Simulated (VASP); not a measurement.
# LaP (Fm-3m) in VASP: further runs, part 2 of 3

VASP 6.6.1. Earlier steps stand in the parts before.

## 3. Single point, PBE

The input, INCAR:

```
SYSTEM = LaP
PREC = Accurate
ENCUT = 520
EDIFF = 1E-7
ISMEAR = 0
SIGMA = 0.05
LREAL = .False.
LASPH = .True.
NELM = 80
ALGO = Fast
ISIF = 2
LWAVE = .False.
LCHARG = .True.
GGA = PE
LELF = .True.
LVHAR = .True.
NBANDS = 15
```

The input, KPOINTS:

```
regular mesh
0
Gamma
  10 10 10
  0 0 0
```

The input, POSCAR:

```
LaP
1.0
    0.0000000000      3.0266691833      3.0266691833
    3.0266691833      0.0000000000      3.0266691833
    3.0266691833      3.0266691833      0.0000000000
La P
1 1
Direct
    0.5000000000      0.5000000000      0.5000000000
    0.0000000000      0.0000000000      0.0000000000
```

Potentials or basis: VASP PAW PBE potentials, release 64 (La, P).

Run with:

```console
cat potpaw_PBE.64/La/POTCAR potpaw_PBE.64/P/POTCAR > POTCAR
mpirun -np 1 vasp_std > vasp.out
```

OUTCAR:

```text
SYSTEM = LaP
   PREC = Accurate
   ENCUT = 520
   EDIFF = 1E-7
   ISMEAR = 0
   LREAL = .False.
   LASPH = .True.
   NELM = 80
   ISIF = 2
   GGA = PE

 ion  position               nearest neighbor table
   1  0.500  0.500  0.500-   2 3.03   2 3.03   2 3.03   2 3.03   2 3.03   2 3.03
   2  0.000  0.000  0.000-   1 3.03   1 3.03   1 3.03   1 3.03   1 3.03   1 3.03

  LATTYP: Found a face centered cubic cell.
 ALAT       =     6.0533383666

  Lattice vectors:

 A1 = (   0.0000000000,   3.0266691833,   3.0266691833)
 A2 = (   3.0266691833,   0.0000000000,   3.0266691833)
 A3 = (   3.0266691833,   3.0266691833,   0.0000000000)

Analysis of symmetry for initial positions (statically):
=====================================================================
 Subroutine PRICEL returns:
 Original cell was already a primitive cell.

 Routine SETGRP: Setting up the symmetry group for a
 face centered cubic supercell.

 Subroutine GETGRP returns: Found 48 space group operations
 (whereof 48 operations were pure point group operations)
 out of a pool of 48 trial point group operations.

The static configuration has the point symmetry O_h .

Analysis of symmetry for dynamics (positions and initial velocities):
=====================================================================
 Subroutine PRICEL returns:
 Original cell was already a primitive cell.

 Routine SETGRP: Setting up the symmetry group for a
 face centered cubic supercell.

 Subroutine GETGRP returns: Found 48 space group operations
 (whereof 48 operations were pure point group operations)
 out of a pool of 48 trial point group operations.

The dynamic configuration has the point symmetry O_h .

 Subroutine INISYM returns: Found 48 space group operations
 (whereof 48 operations are pure point group operations),
 and found     1 'primitive' translations

----------------------------------------------------------------------------------------

                                     Primitive cell

  volume of cell :      55.4530

  direct lattice vectors                    reciprocal lattice vectors
     0.000000000  3.026669183  3.026669183    -0.165198101  0.165198101  0.165198101
     3.026669183  0.000000000  3.026669183     0.165198101 -0.165198101  0.165198101
     3.026669183  3.026669183  0.000000000     0.165198101  0.165198101 -0.165198101

  length of vectors
     4.280356608  4.280356608  4.280356608     0.286131503  0.286131503  0.286131503

  position of ions in fractional coordinates (direct lattice)
     0.500000000  0.500000000  0.500000000
     0.000000000  0.000000000  0.000000000

  ion indices of the primitive-cell ions
   primitive index   ion index
                 1           1
                 2           2

----------------------------------------------------------------------------------------

 KPOINTS: regular mesh

Automatic generation of k-mesh.
 Grid dimensions read from file:
 generate k-points for:   10   10   10

 Generating k-lattice:

  Cartesian coordinates                     Fractional coordinates (reciprocal lattice)
    -0.016519810  0.016519810  0.016519810     0.100000000  0.000000000  0.000000000
     0.016519810 -0.016519810  0.016519810     0.000000000  0.100000000  0.000000000
     0.016519810  0.016519810 -0.016519810     0.000000000  0.000000000  0.100000000

  Length of vectors
     0.028613150  0.028613150  0.028613150

  Shift w.r.t. Gamma in fractional coordinates (k-lattice)
[... 40 lines left out ...]
   NGX,Y,Z   is equivalent  to a cutoff of  12.43, 12.43, 12.43 a.u.
   NGXF,Y,Z  is equivalent  to a cutoff of  24.86, 24.86, 24.86 a.u.
 SYSTEM =  LaP
   PREC   = accura    normal or accurate (medium, high low for compatibility)
   ISTART =      0    job   : 0-new  1-cont  2-samecut
   ICHARG =      2    charge: 1-file 2-atom 10-const
   ISPIN  =      1    spin polarized calculation?
   LNONCOLLINEAR =      F non collinear calculations
   LSORBIT =      F    spin-orbit coupling
   LASPH  =      T    aspherical Exc in radial PAW
   ENCUT  =  520.0 eV  38.22 Ry    6.18 a.u.   7.96  7.96  7.96*2*pi/ulx,y,z
   NELM   =     80;   NELMIN=  2; NELMDL= -5     # of ELM steps
   EDIFF  = 0.1E-06   stopping-criterion for ELM
   LREAL  =      F    real-space projection
   EDIFFG = 0.1E-05   stopping-criterion for IOM
   NSW    =      0    number of steps for IOM
   IBRION =     -1    ionic relax: 0-MD 1-quasi-New 2-CG
   NFREE  =      0    steps in history (QN), initial steepest desc. (CG)
   ISIF   =      2    stress and relaxation
   ISYM   =      2    0-nonsym 1-usesym 2-fastsym
   POTIM  = 0.5000    time-step for ionic-motion
   TEBEG  =    0.0;   TEEND  =   0.0 temperature during run
   PSTRESS=    0.0 pullay stress
   NELECT =      16.0000    total number of electrons
   NUPDOWN=      -1.0000    fix difference up-down
   EMIN   =  10.00;   EMAX   =-10.00  energy-range for DOS
   EFERMI =   0.00;   METHOD = LEGACY
   ISMEAR =     0;   SIGMA  =   0.05  broadening in eV -4-tet -1-fermi 0-gaus
   EFERMI_NEDOS =   21; number of points for ismear=-14 and -15
   IALGO  =     68    algorithm
   IMIX   =      4    mixing-type and parameters
     AMIX     =   0.40;   BMIX     =  1.00
     AMIX_MAG =   1.60;   BMIX_MAG =  1.00
  volume/ion in A,a.u.               =      27.73       187.11
  Fermi-wavevector in a.u.,A,eV,Ry     =   1.081782  2.044272 15.922258  1.170253
  Thomas-Fermi vector in A             =   2.217807
   LORBIT       =      0    0 simple, 1 ext, 2 COOP (PROOUT), +10 PAW based schemes
   GGA     = PE    functional components
   LHFCALC =     F    Hartree Fock is set to
   AEXX    =    0.0000 exact exchange contribution
   IVDW    =     0    specifies the selected vdW correction
   LEPSILON=     F    determine dielectric tensor
   LRPA    =     F    only Hartree local field effects (RPA)
 non-spin polarized calculation
 RMM-DIIS sequential band-by-band and
 Gauss-broadening in eV      SIGMA  =   0.05
  energy-cutoff  :      520.00
  volume of cell :       55.45
 maximum number of plane-waves:      1524
   NGX = 15   NGY = 15   NGZ = 15

 number of electron      15.9999999 magnetization

 Free energy of the ion-electron system (eV)
  ---------------------------------------------------
  ext. energy  EPLUGINS =         0.00000000
  ---------------------------------------------------
  free energy    TOTEN  =       -13.45115801 eV

  energy without entropy =      -13.45101337  energy(sigma->0) =      -13.45108569

 E-fermi :   6.3558     XC(G=0):  -9.6418

 val. band max:        6.2909273355   @ k =   0.5000   0.5000   0.0000
 cond. band min:       6.4069824405   @ k =   0.4000   0.4000   0.0000
 fundamental gap:      0.1160551050
 Fermi energy:         6.3557835605

 k-point     1 :       0.0000    0.0000    0.0000
  band No.  band energies     occupation
      1     -25.4795      2.00000
      2      -9.0009      2.00000
      3      -9.0009      2.00000
      4      -9.0009      2.00000
      5      -2.7956      2.00000
      6       6.4324      0.03032
      7       6.4324      0.03032
      8       6.4324      0.03032
      9       8.1387      0.00000
     10       8.1387      0.00000
     11       8.1387      0.00000
     12       8.9644      0.00000
     13       8.9660      0.00000
     14       8.9662      0.00000
[... 401 lines left out ...]
      2      -9.4238      2.00000
      3      -9.1609      2.00000
      4      -9.1427      2.00000
      5      -2.1758      2.00000
      6       4.6031      2.00000
      7       5.7289      2.00000
      8       5.9399      2.00000
      9       6.9331      0.00000
     10       9.2013      0.00000
     11       9.2355      0.00000
     12       9.2816      0.00000
     13       9.2845      0.00000
     14       9.4086      0.00000
     15       9.6223      0.00000

 [... further k-points ...]

------------------------ aborting loop because EDIFF is reached ----------------------------------------

  FORCE on cell =-STRESS in cart. coord.  units (eV):
  Direction    XX          YY          ZZ          XY          YZ          ZX
  --------------------------------------------------------------------------------------
  -------------------------------------------------------------------------------------
  Total       -0.0457013     -0.0457013     -0.0457013     -0.0000000     -0.0000000     -0.0000000
  in kB       -1.3204261     -1.3204261     -1.3204261     -0.0000000     -0.0000000     -0.0000000
  external PRESSURE =      -1.3204261 kB  Pullay stress =       0.0000000 kB

 VOLUME and BASIS-vectors are now :
 -----------------------------------------------------------------------------
  energy-cutoff  :      520.00
  volume of cell :       55.45
      direct lattice vectors                 reciprocal lattice vectors
     0.000000000  3.026669183  3.026669183    -0.165198101  0.165198101  0.165198101
     3.026669183  0.000000000  3.026669183     0.165198101 -0.165198101  0.165198101
     3.026669183  3.026669183  0.000000000     0.165198101  0.165198101 -0.165198101

 POSITION                                       TOTAL-FORCE (eV/Angst)
 -----------------------------------------------------------------------------------
      3.02667      3.02667      3.02667         0.000000      0.000000     -0.000000
      0.00000      0.00000      0.00000         0.000000      0.000000      0.000000
 -----------------------------------------------------------------------------------
    total drift:                                0.000000     -0.000000      0.000000

  FREE ENERGIE OF THE ION-ELECTRON SYSTEM (eV)
  ---------------------------------------------------
  free  energy   TOTEN  =       -13.4511580140 eV

  energy  without entropy=      -13.4510133735  energy(sigma->0) =      -13.45108569
```

OSZICAR:

```text
N       E                     dE             d eps       ncg     rms          rms(c)
DAV:   1     0.123843659624E+03    0.12384E+03   -0.59414E+03  1434   0.135E+03
DAV:   2    -0.734691779936E+00   -0.12458E+03   -0.11485E+03  1737   0.213E+02
DAV:   3    -0.129758121065E+02   -0.12241E+02   -0.11785E+02  2034   0.929E+01
[... 30 lines left out ...]
RMM:  34    -0.134511577771E+02   -0.17687E-06   -0.19445E-06  1603   0.606E-03    0.752E-03
RMM:  35    -0.134511579277E+02   -0.15063E-06   -0.17250E-06  1553   0.561E-03    0.752E-03
RMM:  36    -0.134511579834E+02   -0.55696E-07   -0.11896E-06  1522   0.545E-03    0.681E-03
RMM:  37    -0.134511580097E+02   -0.26251E-07   -0.11109E-06  1585   0.586E-03    0.576E-03
RMM:  38    -0.134511580140E+02   -0.42983E-08   -0.78876E-07  1769   0.650E-03
   1 F= -.13451158E+02 E0= -.13451086E+02  d E =-.144640E-03
```

It took 3 min on 1 thread of AMD EPYC 7R43 (Zen 3), shared host; peak memory 0.18 GiB.

What came out:

| Item | Value |
| --- | --- |
| Free energy | -13.4512 eV |
| Pressure | -0.1 GPa |
| Band gap on the k mesh | none (metal or under the smearing width) |

Levels at points of the mesh, in eV from the Fermi level:
| k point | band 5 | band 6 | band 7 | band 8 | band 9 | band 10 | band 11 | band 12 |
| --- | --- | --- | --- | --- | --- | --- | --- | --- |
| (0.00, 0.00, 0.00) | -9.15 | 0.08 | 0.08 | 0.08 | 1.78 | 1.78 | 1.78 | 2.61 |
| (0.50, 0.00, 0.00) | -7.72 | -3.03 | -1.65 | -1.65 | 2.46 | 2.74 | 2.74 | 3.01 |
| (0.50, 0.50, 0.00) | -8.77 | -0.94 | -0.15 | -0.15 | -0.06 | 2.88 | 2.91 | 2.98 |

(Continued in part 3 of 3.)
